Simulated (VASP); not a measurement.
# GePdSe2S2 in VASP: notebook

Runs on GePdSe2S2. Level: HSE06. Tasks: single point.

Program: VASP 6.6.1. These are calculated values, not measurements. Logs are shortened: lines on timing, memory, paths and dates and some standing lists are left out, and cuts for length are marked.

## 1. The cell of the first run

The cell holds a slab with vacuum, 6 atoms: a = 3.551 Å, b = 3.551 Å, c = 41.200 Å, α = 90.00°, β = 90.00°, γ = 120.00°.

## 2. Single point, HSE06

File POSCAR:

```
GePdSe2S2
1.0
    3.5506357640      0.0000000000      0.0000000000
   -1.7753178820      3.0749407712      0.0000000000
    0.0000000000      0.0000000000     41.2000000000
Ge Se Pd S
1 2 1 2
Direct
    0.0000000000      0.0000000000      0.4278908564
    0.3333333333      0.6666666667      0.4651916873
    0.6666666667      0.3333333333      0.3906010133
    0.6666666667      0.3333333333      0.5794266802
    0.0000000000      0.0000000000      0.6093989867
    0.3333333333      0.6666666667      0.5495366440
```

File INCAR.step1:

```
SYSTEM = GePdSe2S2
PREC = Accurate ; ENCUT = 520
EDIFF = 1E-5 ; ISMEAR = -1
SIGMA = 0.03 ; LREAL = .False.
LASPH = .True. ; NELM = 100
ALGO = Normal ; ISIF = 2
LWAVE = .True. ; LCHARG = .False.
LDIPOL = .True. ; IDIPOL = 3
DIPOL = 0.5 0.5 0.504 ; NBANDS = 33
GGA = PE ; LUSENCCL = .False.
```

File INCAR.step2:

```
SYSTEM = GePdSe2S2
PREC = Accurate ; ENCUT = 520
EDIFF = 1E-7 ; ISMEAR = -1
SIGMA = 0.03 ; LREAL = .False.
LASPH = .True. ; NELM = 100
ALGO = Normal ; ISIF = 2
LWAVE = .False. ; LCHARG = .False.
LDIPOL = .True. ; IDIPOL = 3
DIPOL = 0.5 0.5 0.504 ; GGA = PE
LHFCALC = .True. ; HFSCREEN = 0.2079
PRECFOCK = Fast ; NBANDS = 33
ISTART = 1 ; LUSENCCL = .False.
```

File KPOINTS:

```
regular mesh
0
Gamma
  3 3 1
  0 0 0
```

Potentials or basis: VASP PAW PBE potentials, release 64 (Ge_d, Se, Pd, S).

Started as:

```bash
$ cat potpaw_PBE.64/Ge_d/POTCAR potpaw_PBE.64/Se/POTCAR potpaw_PBE.64/Pd/POTCAR potpaw_PBE.64/S/POTCAR > POTCAR
$ cp INCAR.step1 INCAR
$ mpirun -np 1 vasp_std > vasp.out
$ cp INCAR.step2 INCAR
$ mpirun -np 1 vasp_std > vasp.out
```

OUTCAR:

```text
SYSTEM = GePdSe2S2
   PREC = Accurate
   ENCUT = 520
   EDIFF = 1E-7
   ISMEAR = -1
   LREAL = .False.
   LASPH = .True.
   NELM = 100
   ISIF = 2
   GGA = PE
   LHFCALC = .True.
   HFSCREEN = 0.2079
   PRECFOCK = Fast
   ISTART = 1

 ion  position               nearest neighbor table
   1  0.000  0.000  0.428-   3 2.56   3 2.56   3 2.56   2 2.56   2 2.56   2 2.56
   2  0.333  0.667  0.465-   1 2.56   1 2.56   1 2.56
   3  0.667  0.333  0.391-   1 2.56   1 2.56   1 2.56
   4  0.667  0.333  0.579-   6 2.39   6 2.39   6 2.39   5 2.39   5 2.39   5 2.39
   5  0.000  0.000  0.609-   4 2.39   4 2.39   4 2.39
   6  0.333  0.667  0.550-   4 2.39   4 2.39   4 2.39

  LATTYP: Found a hexagonal cell.
 ALAT       =     3.5506357640
 C/A-ratio  =    11.6035557400

  Lattice vectors:

 A1 = (   3.5506357640,   0.0000000000,   0.0000000000)
 A2 = (  -1.7753178820,   3.0749407712,   0.0000000000)
 A3 = (   0.0000000000,   0.0000000000,  41.2000000000)

Analysis of symmetry for initial positions (statically):
=====================================================================
 Subroutine PRICEL returns:
 Original cell was already a primitive cell.

 Routine SETGRP: Setting up the symmetry group for a
 hexagonal supercell.

 Subroutine GETGRP returns: Found  6 space group operations
 (whereof  6 operations were pure point group operations)
 out of a pool of 24 trial point group operations.

The static configuration has the point symmetry C_3v.

Analysis of symmetry for dynamics (positions and initial velocities):
=====================================================================
 Subroutine PRICEL returns:
 Original cell was already a primitive cell.

 Routine SETGRP: Setting up the symmetry group for a
 hexagonal supercell.

 Subroutine GETGRP returns: Found  6 space group operations
 (whereof  6 operations were pure point group operations)
 out of a pool of 24 trial point group operations.

The dynamic configuration has the point symmetry C_3v.

 Subroutine INISYM returns: Found  6 space group operations
 (whereof  6 operations are pure point group operations),
 and found     1 'primitive' translations

----------------------------------------------------------------------------------------

                                     Primitive cell

  volume of cell :     449.8214

  direct lattice vectors                    reciprocal lattice vectors
     3.550635764  0.000000000  0.000000000     0.281639702  0.162604758 -0.000000000
    -1.775317882  3.074940771  0.000000000     0.000000000  0.325209516  0.000000000
     0.000000000  0.000000000 41.200000000     0.000000000 -0.000000000  0.024271845

  length of vectors
     3.550635764  3.550635764 41.200000000     0.325209516  0.325209516  0.024271845

  position of ions in fractional coordinates (direct lattice)
     0.000000000  0.000000000  0.427890856
     0.333333333  0.666666667  0.465191687
     0.666666667  0.333333333  0.390601013
     0.666666667  0.333333333  0.579426680
     0.000000000  0.000000000  0.609398987
     0.333333333  0.666666667  0.549536644

  ion indices of the primitive-cell ions
   primitive index   ion index
                 1           1
                 2           2
                 3           3
                 4           4
                 5           5
                 6           6

----------------------------------------------------------------------------------------

 KPOINTS: regular mesh

Automatic generation of k-mesh.
 Grid dimensions read from file:
 generate k-points for:    3    3    1

 Generating k-lattice:

  Cartesian coordinates                     Fractional coordinates (reciprocal lattice)
     0.093879901  0.054201586 -0.000000000     0.333333333  0.000000000  0.000000000
     0.000000000  0.108403172  0.000000000     0.000000000  0.333333333  0.000000000
     0.000000000 -0.000000000  0.024271845     0.000000000  0.000000000  1.000000000

  Length of vectors
     0.108403172  0.108403172  0.024271845

  Shift w.r.t. Gamma in fractional coordinates (k-lattice)
     0.000000000  0.000000000  0.000000000

 Subroutine IBZKPT returns following result:
 ===========================================

 Found      3 irreducible k-points:

 Following reciprocal coordinates:
            Coordinates               Weight
  0.000000  0.000000  0.000000      1.000000
  0.333333  0.000000  0.000000      6.000000
  0.333333  0.333333  0.000000      2.000000
   k-points           NKPTS =      3   k-points in BZ     NKDIM =      9   number of bands    NBANDS=     33
   number of dos      NEDOS =    301   number of ions     NIONS =      6
   total plane-waves  NPLWV = 250880
   dimension x,y,z NGX =    28 NGY =   28 NGZ =  320
   dimension x,y,z NGXF=    56 NGYF=   56 NGZF=  640
   ions per type =               1   2   1   2
   NGX,Y,Z   is equivalent  to a cutoff of  13.11, 13.11, 12.91 a.u.
   NGXF,Y,Z  is equivalent  to a cutoff of  26.22, 26.22, 25.82 a.u.
 SYSTEM =  GePdSe2S2
   PREC   = accura    normal or accurate (medium, high low for compatibility)
   ISTART =      1    job   : 0-new  1-cont  2-samecut
   ICHARG =      0    charge: 1-file 2-atom 10-const
   ISPIN  =      1    spin polarized calculation?
   LNONCOLLINEAR =      F non collinear calculations
   LSORBIT =      F    spin-orbit coupling
   LASPH  =      T    aspherical Exc in radial PAW
   ENCUT  =  520.0 eV  38.22 Ry    6.18 a.u.   6.60  6.60 76.60*2*pi/ulx,y,z
   NELM   =    100;   NELMIN=  2; NELMDL=  0     # of ELM steps
   EDIFF  = 0.1E-06   stopping-criterion for ELM
   LREAL  =      F    real-space projection
   EDIFFG = 0.1E-05   stopping-criterion for IOM
   NSW    =      0    number of steps for IOM
   IBRION =     -1    ionic relax: 0-MD 1-quasi-New 2-CG
   NFREE  =      0    steps in history (QN), initial steepest desc. (CG)
   ISIF   =      2    stress and relaxation
   ISYM   =      3    0-nonsym 1-usesym 2-fastsym
   POTIM  = 0.5000    time-step for ionic-motion
   TEBEG  =    0.0;   TEEND  =   0.0 temperature during run
   PSTRESS=    0.0 pullay stress
   NELECT =      48.0000    total number of electrons
   NUPDOWN=      -1.0000    fix difference up-down
   EMIN   =  10.00;   EMAX   =-10.00  energy-range for DOS
   EFERMI =   0.00;   METHOD = LEGACY
   ISMEAR =    -1;   SIGMA  =   0.03  broadening in eV -4-tet -1-fermi 0-gaus
   EFERMI_NEDOS =   21; number of points for ismear=-14 and -15
   IALGO  =     38    algorithm
   IMIX   =      1    mixing-type and parameters
     AMIX     =   0.40;   BMIX     =  1.00
     AMIX_MAG =   1.60;   BMIX_MAG =  1.00
  volume/ion in A,a.u.               =      74.97       505.92
  Fermi-wavevector in a.u.,A,eV,Ry     =   0.776501  1.467374  8.203679  0.602953
  Thomas-Fermi vector in A             =   1.878992
   LORBIT       =      0    0 simple, 1 ext, 2 COOP (PROOUT), +10 PAW based schemes
   GGA     = PE    functional components
   LHFCALC =     T    Hartree Fock is set to
   PRECFOCK=fast      Normal, Fast or Accurate (Low or Medium for compatibility)
   ENCUT4O =  -1.0   cutoff for four orbital integrals eV
   NKREDX  =     1    reduce k-point grid by
   NKREDY  =     1    reduce k-point grid by
   NKREDZ  =     1    reduce k-point grid by
   AEXX    =    0.2500 exact exchange contribution
   HFSCREEN=    0.2079 screening length (either q_TF or 0.3 A-1)
   HFSCREENC=   0.2079 screening length for correlation (either q_TF or 0.3 A-1)
   ENCUTFOCK=  -1.0 apply spherical cutoff to Coloumb kernel
   IVDW    =     0    specifies the selected vdW correction
   LEPSILON=     F    determine dielectric tensor
   LRPA    =     F    only Hartree local field effects (RPA)
 non-spin polarized calculation
  energy-cutoff  :      520.00
  volume of cell :      449.82
 maximum number of plane-waves:     12249
 NGX is ok and might be reduce to    28
  NGX = 16; NGY = 16; NGZ =192

 number of electron      48.0000004 magnetization

 dipolmoment           0.000000      0.000000      0.019475 electrons x Angstroem

 Free energy of the ion-electron system (eV)
  ---------------------------------------------------
  ext. energy  EPLUGINS =         0.00000000
  ---------------------------------------------------
  free energy    TOTEN  =       -30.99897404 eV

  energy without entropy =      -30.99897404  energy(sigma->0) =      -30.99897404

 E-fermi :  -2.6031     XC(G=0):  -2.5934

 val. band max:       -3.2191617023   @ k =   0.0000   0.0000   0.0000
 cond. band min:      -1.9504606966   @ k =   0.3333   0.0000   0.0000
 fundamental gap:      1.2687010057
 Fermi energy:        -2.6031281518

 k-point     1 :       0.0000    0.0000    0.0000
  band No.  band energies     occupation
      1     -31.3507      2.00000
      2     -31.3507      2.00000
      3     -31.3176      2.00000
      4     -31.3133      2.00000
      5     -31.3133      2.00000
      6     -19.3903      2.00000
[... 25 lines left out ...]
     32       2.5379      0.00000
     33       2.8692      0.00000

 k-point     2 :       0.3333    0.0000    0.0000
  band No.  band energies     occupation
      1     -31.3642      2.00000
      2     -31.3469      2.00000
      3     -31.3185      2.00000
      4     -31.3079      2.00000
      5     -31.3054      2.00000
      6     -17.9640      2.00000
[... 25 lines left out ...]
     32       3.7508      0.00000
     33       4.3132      0.00000

 k-point     3 :       0.3333    0.3333    0.0000
  band No.  band energies     occupation
      1     -31.3580      2.00000
      2     -31.3580      2.00000
      3     -31.3095      2.00000
      4     -31.3095      2.00000
      5     -31.3066      2.00000
      6     -16.9909      2.00000
[... 25 lines left out ...]
     32       6.0267      0.00000
     33       6.2974      0.00000

------------------------ aborting loop because EDIFF is reached ----------------------------------------

 vacuum level on the upper side and lower side of the slab       (xc-potential included)         0.161        -0.157

  FORCE on cell =-STRESS in cart. coord.  units (eV):
  Direction    XX          YY          ZZ          XY          YZ          ZX
  --------------------------------------------------------------------------------------
  -------------------------------------------------------------------------------------
  Total        0.4178401      0.4178401     -3.0776455     -0.0000000      0.0000000      0.0000000
  in kB        1.4882662      1.4882662    -10.9619818     -0.0000000      0.0000000      0.0000000
  external PRESSURE =      -2.6618165 kB  Pullay stress =       0.0000000 kB

 VOLUME and BASIS-vectors are now :
 -----------------------------------------------------------------------------
  energy-cutoff  :      520.00
  volume of cell :      449.82
      direct lattice vectors                 reciprocal lattice vectors
     3.550635764  0.000000000  0.000000000     0.281639702  0.162604758 -0.000000000
    -1.775317882  3.074940771  0.000000000     0.000000000  0.325209516  0.000000000
     0.000000000  0.000000000 41.200000000     0.000000000 -0.000000000  0.024271845

 POSITION                                       TOTAL-FORCE (eV/Angst)
 -----------------------------------------------------------------------------------
      0.00000      0.00000     17.62910         0.000000     -0.000000     -0.048829
     -0.00000      2.04996     19.16590         0.000000     -0.000000     -1.012432
      1.77532      1.02498     16.09276        -0.000000      0.000000      0.928210
      1.77532      1.02498     23.87238         0.000000      0.000000      0.072384
      0.00000      0.00000     25.10724        -0.000000     -0.000000     -0.327908
     -0.00000      2.04996     22.64091        -0.000000     -0.000000      0.388574
 -----------------------------------------------------------------------------------
    total drift:                                0.000000      0.000000     -0.000751

  FREE ENERGIE OF THE ION-ELECTRON SYSTEM (eV)
  ---------------------------------------------------
  free  energy   TOTEN  =       -30.9989740431 eV

  energy  without entropy=      -30.9989740424  energy(sigma->0) =      -30.99897404

 vacuum level on the upper side and lower side of the slab         3.014         2.692
```

Wall time 2.3 min (1 × NVIDIA H100 80GB with 1 thread of AMD EPYC 7R13 (Zen 3), shared host); peak memory 1.6 GiB.

Results:

| Property | Result |
| --- | --- |
| Free energy | -30.9990 eV |
| Largest force | 1.012 eV/Å |
| Band gap on the k mesh | 1.27 eV (least direct gap 1.57 eV) |

Forces on the atoms (eV/Å):
```
Ge   0.000  0.000 -0.049
Se   0.000  0.000 -1.012
Se   0.000  0.000  0.928
Pd   0.000  0.000  0.072
S    0.000  0.000 -0.328
S    0.000  0.000  0.389
```

Caveat: the k points lie up to 0.68 Å⁻¹ apart; the PAW data sets were made with another functional, which shifts forces and pressure a little.

## 3. Single point, HSE06

POSCAR is that of step 2.

File INCAR.step1:

```
SYSTEM = GePdSe2S2
PREC = Accurate
ENCUT = 520
EDIFF = 1E-5
ISMEAR = 0
SIGMA = 0.01
LREAL = .FALSE.
LASPH = .TRUE.
NELM = 100
ALGO = Normal
ISIF = 2
LWAVE = .TRUE.
LDIPOL = .TRUE.
IDIPOL = 3
DIPOL = 0.5 0.5 0.504
NBANDS = 33
GGA = PE
LUSENCCL = .FALSE.
```

File INCAR.step2:

```
SYSTEM = GePdSe2S2
PREC = Accurate
ENCUT = 520
EDIFF = 1E-6
ISMEAR = 0
SIGMA = 0.01
LREAL = .FALSE.
LASPH = .TRUE.
NELM = 100
ALGO = Normal
ISIF = 2
LWAVE = .FALSE.
LCHARG = .TRUE.
LDIPOL = .TRUE.
IDIPOL = 3
DIPOL = 0.5 0.5 0.504
GGA = PE
LHFCALC = .TRUE.
HFSCREEN = 0.2079
PRECFOCK = Fast
LELF = .TRUE.
LVHAR = .TRUE.
LVACPOTAV = .TRUE.
NBANDS = 33
ISTART = 1
LUSENCCL = .FALSE.
```

File KPOINTS:

```
regular mesh
0
G
  3 3 1
  0 0 0
```

Potentials or basis: VASP PAW PBE potentials, release 64 (Ge_d, Se, Pd, S).

Started as:

```bash
$ cat potpaw_PBE.64/Ge_d/POTCAR potpaw_PBE.64/Se/POTCAR potpaw_PBE.64/Pd/POTCAR potpaw_PBE.64/S/POTCAR > POTCAR
$ cp INCAR.step1 INCAR
$ mpirun -np 1 vasp_std > vasp.out
$ cp INCAR.step2 INCAR
$ mpirun -np 1 vasp_std > vasp.out
```

Run time: 3 min. Hardware: 1 × NVIDIA H100 80GB with 1 thread of AMD EPYC 7R13 (Zen 3), shared host; peak memory 1.5 GiB.

It converged, with:

| Property | Result |
| --- | --- |
| Free energy | -30.9990 eV |
| Largest force | 1.013 eV/Å |
| Band gap on the k mesh | 1.27 eV (least direct gap 1.57 eV) |
| Ionisation potential of the upper face | 6.23 eV |

Forces on the atoms (eV/Å):
```
Ge   0.000  0.000 -0.048
Se   0.000  0.000 -1.013
Se   0.000  0.000  0.928
Pd   0.000  0.000  0.072
S    0.000  0.000 -0.328
S    0.000  0.000  0.389
```

Levels at points of the mesh, in eV from the valence-band top:
| k point | band 21 | band 22 | band 23 | band 24 | band 25 | band 26 | band 27 | band 28 |
| --- | --- | --- | --- | --- | --- | --- | --- | --- |
| (0.00, 0.00, 0.00) | -0.52 | -0.52 | 0.00 | 0.00 | 2.41 | 2.64 | 2.64 | 4.42 |

Caveat: the k points lie up to 0.68 Å⁻¹ apart; the PAW data sets were made with another functional, which shifts forces and pressure a little.
